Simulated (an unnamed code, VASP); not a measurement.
# CrI2 (CdI2 prototype) in two plane-wave programs, part 2 of 2

Wanted: the spread between two codes on one cell, functional and k mesh. The cell is invented: As first built, before any earlier steps moved the atoms or strained the cell (in the runner's words): CdI2 prototype, lattice guessed from radii. It may not be a known or stable phase. The cell is taken from a series of runs on this material, whose earlier steps may have relaxed, scaled, displaced or heated it; both programs get it as it stands.

VASP 6.6.1 and the unnamed code.

So far: The structure; the unnamed code: single point, PBE0.

## 3. VASP: single point, PBE0

Level of this step: PBE0, spin-polarised from a ferromagnetic start; plane waves and PAW (Cr_pv, I); invented cell (VASP).

The same cell, functional, mesh and smearing now go to VASP, with its own data sets.

Lines of VASP's logs that name or quote its potential files are left out.

The run reads the wave functions of an earlier VASP run, which isn't shown here.

The input, INCAR:

```
SYSTEM = CrI2
PREC = Accurate
ENCUT = 400
EDIFF = 1E-06
NELM = 100
ISMEAR = -1
SIGMA = 0.05
LREAL = .FALSE.
ALGO = Normal
LHFCALC = .TRUE.
AEXX = 0.25
GGA = PE
LASPH = .TRUE.
NBANDS = 40
ISPIN = 2
MAGMOM = 3.71 3.71 -0.03 -0.03 -0.03 -0.03
LMAXMIX = 4
PRECFOCK = Fast
LORBIT = 11
LWAVE = .FALSE.
LCHARG = .FALSE.
KPAR = 4
NCORE = 4
ISIF = 2
```

The input, POSCAR:

```
CrI2
1.0
    4.0509209580     -0.0967008410      0.0509333830
   -0.1675892080      7.2098563410      0.0509333830
   -1.8576256680     -3.5080563380      6.5813448100
Cr I
2 4
Direct
    0.0000000000      0.0000000000      0.0000000000
    0.5000000000      0.5000000000      0.0000000000
    0.1358666310      0.4610540220      0.2472954350
    0.6358666310      0.9610540220      0.2472954350
    0.8641333690      0.5389459780      0.7527045650
    0.3641333690      0.0389459780      0.7527045650
```

The input, KPOINTS:

```
Automatic mesh
0
Gamma
5 3 3
0 0 0
```

Potentials, in the order of the species: Cr_pv and I (PBE family, release 64).

Run with:

```console
mpirun -np 16 vasp_std
```

Numbers of over 12 decimals in the logs are rounded to 6 here.

The program printed:

```text
[banner, memory and clock lines left out]
running   16 mpi-ranks, on    1 nodes
 distrk:  each k-point on    4 cores,    4 groups
 distr:  one band on    4 cores,    1 groups

 POSCAR found type information on POSCAR CrI
 POSCAR found :  2 types and       6 ions
 LDA part: xc-table for (Slater+PW92), standard interpolation
 found WAVECAR, reading the header
 POSCAR, INCAR and KPOINTS ok, starting setup
 FFT: planning ... GRIDC
 FFT: planning ... GRID_SOFT
 FFT: planning ... GRID
 reading WAVECAR
 the WAVECAR file was read successfully
 initial charge from wavefunction
 entering main loop
       N       E                     dE             d eps       ncg     rms          rms(c)
DAV:   1    -0.413140614725E+02   -0.41314E+02   -0.29539E+00  4528   0.997E+00    0.746E+00
DAV:   2    -0.418320408019E+02   -0.51798E+00   -0.89967E-01  4592   0.488E+00    0.550E+00
DAV:   3    -0.418462981078E+02   -0.14257E-01   -0.12285E-01  4576   0.178E+00    0.358E+00
DAV:   4    -0.418353848170E+02    0.10913E-01   -0.18742E-02  4864   0.756E-01    0.236E+00
DAV:   5    -0.418316977532E+02    0.36871E-02   -0.43175E-03  4920   0.583E-01    0.145E+00
DAV:   6    -0.418303452321E+02    0.13525E-02   -0.14886E-03  5152   0.263E-01    0.842E-01
DAV:   7    -0.418300647807E+02    0.28045E-03   -0.58273E-04  5160   0.131E-01    0.477E-01
DAV:   8    -0.418299899717E+02    0.74809E-04   -0.21624E-04  5360   0.675E-02    0.270E-01
DAV:   9    -0.418299880913E+02    0.18804E-05   -0.12155E-04  5112   0.482E-02    0.161E-01
DAV:  10    -0.418299924397E+02   -0.43484E-05   -0.74831E-05  5040   0.323E-02    0.938E-02
DAV:  11    -0.418299987419E+02   -0.63022E-05   -0.50304E-05  5000   0.239E-02    0.584E-02
DAV:  12    -0.418300030972E+02   -0.43554E-05   -0.34915E-05  4376   0.183E-02    0.387E-02
DAV:  13    -0.418300064566E+02   -0.33594E-05   -0.25325E-05  4384   0.156E-02    0.289E-02
DAV:  14    -0.418300088052E+02   -0.23486E-05   -0.18076E-05  3984   0.129E-02    0.232E-02
DAV:  15    -0.418300105368E+02   -0.17315E-05   -0.13020E-05  3912   0.110E-02    0.196E-02
DAV:  16    -0.418300117695E+02   -0.12328E-05   -0.94676E-06  3608   0.919E-03    0.169E-02
DAV:  17    -0.418300126647E+02   -0.89522E-06   -0.67158E-06  3320   0.785E-03
   1 F= -.41830013E+02 E0= -.41830013E+02  d E =-.765266E-10  mag=     8.0000
```

From OUTCAR (step 3):

```text
ion  position               nearest neighbor table
   1  0.000  0.000  0.000-   4 2.75   6 2.75   4 2.95   6 2.95   3 2.95   5 2.95
   2  0.500  0.500  0.000-   3 2.75   5 2.75   3 2.95   5 2.95   6 2.95   4 2.95
   3  0.136  0.461  0.247-   2 2.75   2 2.95   1 2.95
   4  0.636  0.961  0.247-   1 2.75   1 2.95   2 2.95
   5  0.864  0.539  0.753-   2 2.75   2 2.95   1 2.95
   6  0.364  0.039  0.753-   1 2.75   1 2.95   2 2.95

  LATTYP: Found a triclinic cell.
 ALAT       =     7.8607844760
 B/A-ratio  =     1.6876147969
 C/A-ratio  =     1.4119829217
 COS(alpha) =     0.0091488588
 COS(beta)  =     0.5176217120
 COS(gamma) =     0.8438073984

 Subroutine GETGRP returns: Found  2 space group operations
 (whereof  2 operations were pure point group operations)

The static configuration has the point symmetry S_2 .

 Found     23 irreducible k-points:

   k-points           NKPTS =     23   k-points in BZ     NKDIM =     45   number of bands    NBANDS=     40

   dimension x,y,z NGX =    28 NGY =   48 NGZ =   50
   dimension x,y,z NGXF=    56 NGYF=   96 NGZF=  100

   ENCUT  =  400.0 eV  29.40 Ry    5.42 a.u.   6.61 11.76 12.53*2*pi/ulx,y,z

   NELECT =      52.0000    total number of electrons

 k-points in reciprocal lattice and weights: Automatic mesh
   0.00000000  0.00000000  0.00000000       0.022
   0.20000000  0.00000000 -0.00000000       0.044
   0.40000000  0.00000000 -0.00000000       0.044
  -0.00000000  0.33333333 -0.00000000       0.044
   0.20000000  0.33333333 -0.00000000       0.044
   0.40000000  0.33333333 -0.00000000       0.044
  -0.40000000  0.33333333 -0.00000000       0.044
  -0.20000000  0.33333333 -0.00000000       0.044
   0.00000000 -0.00000000  0.33333333       0.044
[...]
-0.40000000 -0.33333333  0.33333333       0.044
  -0.20000000 -0.33333333  0.33333333       0.044

  exchange ACFDT corr.  =         0.00000000  see jH, gK, PRB 81, 115126

 average (electrostatic) potential at core
       1 -64.7367       2 -64.7367       3 -87.4687       4 -87.4687       5 -87.4687
       6 -87.4687

 E-fermi :   4.6711

 spin component 1
 k-point     1 :       0.0000    0.0000    0.0000
  band No.  band energies     occupation
    ...
     26       2.3026      1.00000
     27       2.3517      1.00000
     28       2.5172      1.00000
     29       3.2871      1.00000
     30       3.4991      1.00000
     31       6.2750      0.00000
     32       6.3376      0.00000
     33       8.2756      0.00000
     34       8.3569      0.00000
     35       8.8618      0.00000
    ...

 k-point     2 :       0.2000    0.0000   -0.0000
  band No.  band energies     occupation
    ...
     26       1.6366      1.00000
     27       1.9332      1.00000
     28       2.3990      1.00000
     29       3.2826      1.00000
     30       3.3594      1.00000
     31       6.1921      0.00000
     32       6.2149      0.00000
     33       9.1874      0.00000
     34       9.5302      0.00000
     35       9.9637      0.00000
    ...

 k-point     3 :       0.4000    0.0000   -0.0000
  band No.  band energies     occupation
    ...
     26       1.3450      1.00000
     27       1.6924      1.00000
     28       2.0649      1.00000
     29       2.8175      1.00000
     30       2.9702      1.00000
     31       6.3593      0.00000
     32       6.4064      0.00000
     33       9.2655      0.00000
     34       9.4508      0.00000
     35      10.4693      0.00000
    ...

 k-point     4 :      -0.0000    0.3333   -0.0000
  band No.  band energies     occupation
    ...
     26       2.0825      1.00000
     27       2.1411      1.00000
     28       2.4019      1.00000
     29       2.8472      1.00000
     30       3.1026      1.00000
     31       6.1378      0.00000
     32       6.1931      0.00000
     33       8.5214      0.00000
     34       9.3022      0.00000
     35       9.8649      0.00000
    ...

 k-point     5 :       0.2000    0.3333   -0.0000
  band No.  band energies     occupation
    ...
     26       1.6965      1.00000
     27       1.7718      1.00000
     28       1.9691      1.00000
     29       3.1386      1.00000
     30       3.3381      1.00000
     31       5.9038      0.00000
     32       6.1614      0.00000
     33       9.4965      0.00000
     34       9.6198      0.00000
     35      10.0787      0.00000
    ...

 k-point     6 :       0.4000    0.3333   -0.0000
  band No.  band energies     occupation
    ...
     26       1.4424      1.00000
     27       1.5477      1.00000
     28       1.6598      1.00000
     29       3.0289      1.00000
     30       3.2318      1.00000
     31       6.1333      0.00000
     32       6.4923      0.00000
     33       8.5341      0.00000
     34       9.0322      0.00000
     35       9.5797      0.00000
    ...

  Total        0.5676825      0.6528937      0.8016457     -0.1514067      0.1380567      0.3141098
  in kB        4.6990232      5.4043634      6.6356663     -1.2532774      1.1427719      2.6000608
  external PRESSURE =       5.5796843 kB  Pullay stress =       0.0000000 kB

  energy-cutoff  :      400.00
  volume of cell :      193.56
      direct lattice vectors                 reciprocal lattice vectors
     4.050920958 -0.096700841  0.050933383     0.246073603  0.005209567  0.072232668
    -0.167589208  7.209856341  0.050933383     0.002364910  0.138228768  0.074347635
    -1.857625668 -3.508056338  6.581344810    -0.001922679 -0.001110077  0.150810237

 POSITION                                       TOTAL-FORCE (eV/Angst)
 -----------------------------------------------------------------------------------
      0.00000      0.00000      0.00000        -0.000000     -0.000000      0.000000
      1.94167      3.55658      0.05093        -0.000000     -0.000000      0.000000
      0.01373      2.44347      1.65794         0.036157      0.016685     -0.173106
      1.95540      6.00005      1.70887         0.036157      0.016685     -0.173106
      2.01197      1.16163      5.02527        -0.036157     -0.016685      0.173106
      0.07031     -2.39495      4.97434        -0.036157     -0.016685      0.173106
 -----------------------------------------------------------------------------------
    total drift:                                0.000000      0.000000      0.000000

  FREE ENERGIE OF THE ION-ELECTRON SYSTEM (eV)
  ---------------------------------------------------
  free  energy   TOTEN  =       -41.8300126647 eV

  energy  without entropy=      -41.8300126647  energy(sigma->0) =      -41.83001266

 total charge
# of ion       s       p       d       tot
------------------------------------------
    1        0.199   6.147   4.066  10.413
    2        0.199   6.147   4.066  10.413
    3        1.504   2.887   0.020   4.411
    4        1.504   2.887   0.020   4.411
    5        1.504   2.887   0.020   4.411
    6        1.504   2.887   0.020   4.411
--------------------------------------------------
tot          6.415  23.843   8.212  38.470

 magnetization (x)
# of ion       s       p       d       tot
------------------------------------------
    1        0.039   0.028   3.687   3.754
    2        0.039   0.028   3.687   3.754
    3        0.001  -0.041   0.006  -0.034
    4        0.001  -0.041   0.006  -0.034
    5        0.001  -0.041   0.006  -0.034
    6        0.001  -0.041   0.006  -0.034
--------------------------------------------------
tot          0.083  -0.110   7.400   7.373

[... 6 further parts left out ...]
```

The run ends at a pressure of 0.56 GPa, with forces up to 0.18 eV/Å.

## 4. Comparison

Known differences besides the potentials themselves: exact exchange at q = 0 is treated differently, which shows on coarse meshes; VASP keeps PBE cores, the unnamed code makes them for the functional; the data sets hold 96 valence electrons in the unnamed code (on its default PAW (the set named soft_2) files) and 52 in VASP; the cutoff is 420 eV in the unnamed code and 400 eV in VASP; VASP takes a coarser grid for exact exchange (PRECFOCK = Fast); site moments are counted in spheres of each program's own size. Total energies have different zeros and are not compared.

Compared:

| quantity | unnamed code | VASP | difference |
| --- | --- | --- | --- |
| gap on the k mesh (eV) | 2.202 | 2.163 | +0.040 |
| total moment (μB) | 8.00 | 8.00 | 0.00 |
| moment on Cr1 (μB) | 3.71 | 3.75 | -0.05 |
| moment on Cr2 (μB) | 3.71 | 3.75 | -0.05 |

A gap on the mesh is an upper bound, since the band edges may lie between its points.

## 5. Summary of results

| Property | Result |
| --- | --- |
| difference in gap on the k mesh (single point, PBE0) | 0.040 eV |

The difference in gap on the k mesh is 0.040 eV (single point, PBE0), within the 0.08 eV picked in this series as the mark of a large difference. The data sets hold unlike numbers of valence electrons (96 in the unnamed code and 52 in VASP), so part of the differences may come from the potentials. Such differences can come from data sets, numerical settings and the points named under the comparisons, not from the functional's error against experiment.

[Lines on the potential files, build, host, timing and source positions are cut from VASP's logs without a mark.]

[Logs are printed without paths, hosts, clocks, repeated set-up lines and the standing remarks that a program may print on its own settings, such as how far it seeks lower states.]

[Hosts, paths, dates, database ids (printed as entryN), source tags and the programs' standing remarks are cut or masked in the printed files.]

[VASP runs that did not converge can be left out without a line of their own.]
